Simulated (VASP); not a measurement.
# CdAs2C (P3m1) in VASP: further runs, part 2 of 2

VASP 6.6.1. The steps go on from the part before.

### Step 3. Single point, r2SCAN

POSCAR

```
CdAs2C
1.0
    3.0347231250      0.0000000000      0.0000000000
   -1.5173615625      2.6281473197      0.0000000000
    0.0000000000      0.0000000000      9.2478951924
Cd C As
1 1 2
Direct
    0.3333333333      0.6666666667      0.0836712379
    0.6666666667      0.3333333333      0.5175188555
    0.3333333333      0.6666666667      0.4176921165
    0.6666666667      0.3333333333      0.7311177900
```

INCAR.step1

```
  PREC = Accurate
  ENCUT = 520
  ISMEAR = -1
  SIGMA = 0.02
  LREAL = F
  LASPH = T
  NELM = 100
  NBANDS = 21
  GGA = PE
  ALGO = Normal
  EDIFF = 1E-4
  LWAVE = T
  LCHARG = F
```

INCAR.step2

```
  PREC = Accurate
  ENCUT = 520
  EDIFF = 1E-6
  ISMEAR = -1
  SIGMA = 0.02
  LREAL = F
  LASPH = T
  NELM = 100
  ALGO = Normal
  ISIF = 2
  LWAVE = F
  LCHARG = T
  METAGGA = R2SCAN
  LMIXTAU = T
  LELF = T
  LVHAR = T
  NBANDS = 21
  ISTART = 1
```

KPOINTS

```
Automatic mesh
0
Gamma
  6 6 2
```

Potentials or basis: VASP PAW PBE potentials, release 64 (Cd, C, As).

Run with:

```console
> cat potpaw_PBE.64/Cd/POTCAR potpaw_PBE.64/C/POTCAR potpaw_PBE.64/As/POTCAR > POTCAR
> cp INCAR.step1 INCAR
> mpirun -np 1 vasp_std > vasp.out
> cp INCAR.step2 INCAR
> mpirun -np 1 vasp_std > vasp.out
```

OUTCAR:

```text
PREC = Accurate
   ENCUT = 520
   EDIFF = 1E-6
   ISMEAR = -1
   LREAL = F
   LASPH = T
   NELM = 100
   ISIF = 2
   METAGGA = R2SCAN
   ISTART = 1

 ion  position               nearest neighbor table
   1  0.333  0.667  0.084-   3 3.09
   2  0.667  0.333  0.518-   4 1.98   3 1.98   3 1.98   3 1.98
   3  0.333  0.667  0.418-   2 1.98   2 1.98   2 1.98   1 3.09
   4  0.667  0.333  0.731-   2 1.98

  LATTYP: Found a hexagonal cell.
 ALAT       =     3.0347231250
 C/A-ratio  =     3.0473604383

  Lattice vectors:

 A1 = (   3.0347231250,   0.0000000000,   0.0000000000)
 A2 = (  -1.5173615625,   2.6281473197,   0.0000000000)
 A3 = (   0.0000000000,   0.0000000000,   9.2478951924)

Analysis of symmetry for initial positions (statically):
=====================================================================
 Subroutine PRICEL returns:
 Original cell was already a primitive cell.

 Routine SETGRP: Setting up the symmetry group for a
 hexagonal supercell.

 Subroutine GETGRP returns: Found  6 space group operations
 (whereof  6 operations were pure point group operations)
 out of a pool of 24 trial point group operations.

The static configuration has the point symmetry C_3v.

Analysis of symmetry for dynamics (positions and initial velocities):
=====================================================================
 Subroutine PRICEL returns:
 Original cell was already a primitive cell.

 Routine SETGRP: Setting up the symmetry group for a
 hexagonal supercell.

 Subroutine GETGRP returns: Found  6 space group operations
 (whereof  6 operations were pure point group operations)
 out of a pool of 24 trial point group operations.

The dynamic configuration has the point symmetry C_3v.

 Subroutine INISYM returns: Found  6 space group operations
 (whereof  6 operations are pure point group operations),
 and found     1 'primitive' translations

----------------------------------------------------------------------------------------

                                     Primitive cell

  volume of cell :      73.7584

  direct lattice vectors                    reciprocal lattice vectors
     3.034723125  0.000000000  0.000000000     0.329519353  0.190248087  0.000000000
    -1.517361563  2.628147320  0.000000000     0.000000000  0.380496174  0.000000000
     0.000000000  0.000000000  9.247895192     0.000000000  0.000000000  0.108132713

  length of vectors
     3.034723125  3.034723125  9.247895192     0.380496174  0.380496174  0.108132713

  position of ions in fractional coordinates (direct lattice)
     0.333333333  0.666666667  0.083671238
     0.666666667  0.333333333  0.517518856
     0.333333333  0.666666667  0.417692116
     0.666666667  0.333333333  0.731117790

  ion indices of the primitive-cell ions
   primitive index   ion index
                 1           1
                 2           2
                 3           3
                 4           4

----------------------------------------------------------------------------------------

[... 24 lines left out ...]
 Following reciprocal coordinates:
            Coordinates               Weight
  0.000000  0.000000  0.000000      1.000000
  0.166667  0.000000  0.000000      6.000000
  0.333333 -0.000000  0.000000      6.000000
  0.500000  0.000000  0.000000      3.000000
  0.166667  0.166667  0.000000      6.000000
  0.333333  0.166667  0.000000     12.000000
  0.333333  0.333333  0.000000      2.000000
  0.000000  0.000000  0.500000      1.000000
  0.166667  0.000000  0.500000      6.000000
  0.333333 -0.000000  0.500000      6.000000
  0.500000  0.000000  0.500000      3.000000
  0.166667  0.166667  0.500000      6.000000
  0.333333  0.166667  0.500000     12.000000
  0.333333  0.333333  0.500000      2.000000
   k-points           NKPTS =     14   k-points in BZ     NKDIM =     14   number of bands    NBANDS=     21
   number of dos      NEDOS =    301   number of ions     NIONS =      4
   total plane-waves  NPLWV =  40320
   dimension x,y,z NGX =    24 NGY =   24 NGZ =   70
   dimension x,y,z NGXF=    48 NGYF=   48 NGZF=  140
   ions per type =               1   1   2
   NGX,Y,Z   is equivalent  to a cutoff of  13.15, 13.15, 12.58 a.u.
   NGXF,Y,Z  is equivalent  to a cutoff of  26.30, 26.30, 25.17 a.u.
 SYSTEM =  unknown system
   PREC   = accura    normal or accurate (medium, high low for compatibility)
   ISTART =      1    job   : 0-new  1-cont  2-samecut
   ICHARG =      0    charge: 1-file 2-atom 10-const
   ISPIN  =      1    spin polarized calculation?
   LNONCOLLINEAR =      F non collinear calculations
   LSORBIT =      F    spin-orbit coupling
   LASPH  =      T    aspherical Exc in radial PAW
   ENCUT  =  520.0 eV  38.22 Ry    6.18 a.u.   5.64  5.64 17.19*2*pi/ulx,y,z
   NELM   =    100;   NELMIN=  2; NELMDL=  0     # of ELM steps
   EDIFF  = 0.1E-05   stopping-criterion for ELM
   LREAL  =      F    real-space projection
   EDIFFG = 0.1E-04   stopping-criterion for IOM
   NSW    =      0    number of steps for IOM
   IBRION =     -1    ionic relax: 0-MD 1-quasi-New 2-CG
   NFREE  =      0    steps in history (QN), initial steepest desc. (CG)
   ISIF   =      2    stress and relaxation
   ISYM   =      2    0-nonsym 1-usesym 2-fastsym
   POTIM  = 0.5000    time-step for ionic-motion
   TEBEG  =    0.0;   TEEND  =   0.0 temperature during run
   PSTRESS=    0.0 pullay stress
   NELECT =      26.0000    total number of electrons
   NUPDOWN=      -1.0000    fix difference up-down
   EMIN   =  10.00;   EMAX   =-10.00  energy-range for DOS
   EFERMI =   0.00;   METHOD = LEGACY
   ISMEAR =    -1;   SIGMA  =   0.02  broadening in eV -4-tet -1-fermi 0-gaus
   EFERMI_NEDOS =   21; number of points for ismear=-14 and -15
   IALGO  =     38    algorithm
   IMIX   =      4    mixing-type and parameters
     AMIX     =   0.40;   BMIX     =  1.00
     AMIX_MAG =   1.60;   BMIX_MAG =  1.00
  volume/ion in A,a.u.               =      18.44       124.44
  Fermi-wavevector in a.u.,A,eV,Ry     =   1.156455  2.185383 18.196269  1.337388
  Thomas-Fermi vector in A             =   2.293075
   LORBIT       =      0    0 simple, 1 ext, 2 COOP (PROOUT), +10 PAW based schemes
   METAGGA = R2SCAN    functional components
   LHFCALC =     F    Hartree Fock is set to
   AEXX    =    0.0000 exact exchange contribution
   IVDW    =     0    specifies the selected vdW correction
   LEPSILON=     F    determine dielectric tensor
   LRPA    =     F    only Hartree local field effects (RPA)
 non-spin polarized calculation
  energy-cutoff  :      520.00
  volume of cell :       73.76
 maximum number of plane-waves:      2014
 NGX is ok and might be reduce to    24
   NGX = 11   NGY = 11   NGZ = 35

 number of electron      25.9999998 magnetization

 Free energy of the ion-electron system (eV)
  ---------------------------------------------------
  ext. energy  EPLUGINS =         0.00000000
  ---------------------------------------------------
  free energy    TOTEN  =       -57.47013432 eV

  energy without entropy =      -57.46265393  energy(sigma->0) =      -57.46639413

 E-fermi :   4.3515     XC(G=0): -10.8386

 val. band max:        4.3215484130   @ k =   0.3333   0.1667   0.5000
 cond. band min:       4.3640066968   @ k =   0.3333   0.1667   0.0000
 fundamental gap:      0.0424582838
 Fermi energy:         4.3515474283

 k-point     1 :       0.0000    0.0000    0.0000
  band No.  band energies     occupation
      1     -14.0580      2.00000
      2      -9.4529      2.00000
      3      -5.0739      2.00000
      4      -4.5121      2.00000
      5      -4.5121      2.00000
      6      -4.4740      2.00000
[... 325 lines left out ...]
     20      11.5231      0.00000
     21      12.8439      0.00000

------------------------ aborting loop because EDIFF is reached ----------------------------------------

  FORCE on cell =-STRESS in cart. coord.  units (eV):
  Direction    XX          YY          ZZ          XY          YZ          ZX
  --------------------------------------------------------------------------------------
  -------------------------------------------------------------------------------------
  Total        0.4698362      0.4698362      0.2169424     -0.0000000      0.0000000      0.0000000
  in kB       10.2057605     10.2057605      4.7124119     -0.0000000      0.0000000      0.0000000
  external PRESSURE =       8.3746443 kB  Pullay stress =       0.0000000 kB

 VOLUME and BASIS-vectors are now :
 -----------------------------------------------------------------------------
  energy-cutoff  :      520.00
  volume of cell :       73.76
      direct lattice vectors                 reciprocal lattice vectors
     3.034723125  0.000000000  0.000000000     0.329519353  0.190248087  0.000000000
    -1.517361563  2.628147320  0.000000000     0.000000000  0.380496174  0.000000000
     0.000000000  0.000000000  9.247895192     0.000000000  0.000000000  0.108132713

 POSITION                                       TOTAL-FORCE (eV/Angst)
 -----------------------------------------------------------------------------------
     -0.00000      1.75210      0.77378         0.000000      0.000000      0.005094
      1.51736      0.87605      4.78596        -0.000000      0.000000      0.071533
     -0.00000      1.75210      3.86277        -0.000000     -0.000000     -0.012333
      1.51736      0.87605      6.76130        -0.000000      0.000000     -0.064294
 -----------------------------------------------------------------------------------
    total drift:                               -0.000000      0.000000      0.001560

  FREE ENERGIE OF THE ION-ELECTRON SYSTEM (eV)
  ---------------------------------------------------
  free  energy   TOTEN  =       -57.4701343160 eV

  energy  without entropy=      -57.4626539344  energy(sigma->0) =      -57.46639413
```

Wall time 2.6 min (1 thread of Intel Xeon Platinum 8175M at 2.50GHz (Skylake/Cascade Lake), shared host); peak memory 0.21 GiB.

What came out:

```
Free energy            : -57.4701 eV
Pressure               : 0.8 GPa
Largest force          : 0.072 eV/Å
Band gap on the k mesh : none (metal or under the smearing width)
```

Forces on the atoms (eV/Å):
```
Cd   0.000  0.000  0.005
C    0.000  0.000  0.072
As   0.000  0.000 -0.012
As   0.000  0.000 -0.064
```

Levels at points of the mesh, in eV from the Fermi level:
| k point | band 9 | band 10 | band 11 | band 12 | band 13 | band 14 | band 15 | band 16 | band 17 | band 18 |
| --- | --- | --- | --- | --- | --- | --- | --- | --- | --- | --- |
| (0.00, 0.00, 0.00) | -5.35 | -3.95 | -2.11 | -2.11 | 2.50 | 3.72 | 4.47 | 4.47 | 4.56 | 5.85 |
| (0.50, 0.00, 0.00) | -5.57 | -4.75 | -4.46 | -2.83 | -0.22 | 1.05 | 1.71 | 2.38 | 3.25 | 5.18 |
| (0.00, 0.00, 0.50) | -6.49 | -2.17 | -2.11 | -2.11 | 0.47 | 3.67 | 4.46 | 4.46 | 5.86 | 5.86 |
| (0.50, 0.00, 0.50) | -5.54 | -4.71 | -4.46 | -2.78 | -0.62 | 1.00 | 1.68 | 2.37 | 4.24 | 5.27 |

Caveat: the k mesh is coarse (spacing up to 0.40 Å⁻¹), so the values aren't converged; the PAW data sets were made with another functional, which shifts forces and pressure a little.

### Step 4. Single point, r2SCAN

POSCAR is that of step 3.

INCAR.step1

```
SYSTEM = CdAs2C
  PREC = Accurate
  ENCUT = 520
  ISMEAR = -1
  SIGMA = 0.02
  LREAL = .FALSE.
  LASPH = .TRUE.
  NELM = 80
  NBANDS = 21
  GGA = PE
  ALGO = Normal
  EDIFF = 1E-4
  LWAVE = .TRUE.
  LCHARG = .FALSE.
```

INCAR.step2

```
SYSTEM = CdAs2C
  PREC = Accurate
  ENCUT = 520
  EDIFF = 1E-6
  ISMEAR = -1
  SIGMA = 0.02
  LREAL = .FALSE.
  LASPH = .TRUE.
  NELM = 80
  ALGO = Normal
  ISIF = 2
  LWAVE = .FALSE.
  LCHARG = .FALSE.
  METAGGA = R2SCAN
  LMIXTAU = .TRUE.
  NBANDS = 21
  ISTART = 1
```

KPOINTS

```
regular mesh
0
G
  6 6 2
  0 0 0
```

Run with:

```console
> cat potpaw_PBE.64/Cd/POTCAR potpaw_PBE.64/C/POTCAR potpaw_PBE.64/As/POTCAR > POTCAR
> cp INCAR.step1 INCAR
> mpirun -np 1 vasp_std > vasp.out
> cp INCAR.step2 INCAR
> mpirun -np 1 vasp_std > vasp.out
```

Wall time 2 min (1 thread of Intel Xeon Platinum 8175M at 2.50GHz (Skylake/Cascade Lake), shared host); peak memory 0.21 GiB.

It converged, with:

```yaml
Free_energy: -57.4701 eV
Pressure: 0.8 GPa
Largest_force: 0.072 eV/Å
Band_gap_on_the_k_mesh: none (metal or under the smearing width)
```

Forces on the atoms (eV/Å):
```
Cd   0.000  0.000  0.005
C    0.000  0.000  0.072
As   0.000  0.000 -0.012
As   0.000  0.000 -0.064
```

Stress tensor (GPa, compression positive):
```
1.02 0.00 0.00
0.00 1.02 0.00
0.00 0.00 0.47
```

Levels at points of the mesh, in eV from the Fermi level:
```tsv
k point	band 10	band 11	band 12	band 13	band 14	band 15	band 16	band 17
(0.00, 0.00, 0.00)	-3.95	-2.11	-2.11	2.50	3.72	4.47	4.47	4.56
(0.50, 0.00, 0.00)	-4.75	-4.46	-2.83	-0.22	1.05	1.71	2.38	3.25
(0.00, 0.00, 0.50)	-2.17	-2.11	-2.11	0.47	3.67	4.46	4.46	5.86
(0.50, 0.00, 0.50)	-4.71	-4.46	-2.78	-0.62	1.00	1.68	2.37	4.24
```

Caveat: the k mesh is coarse (spacing up to 0.40 Å⁻¹), so the values aren't converged; the PAW data sets were made with another functional, which shifts forces and pressure a little.
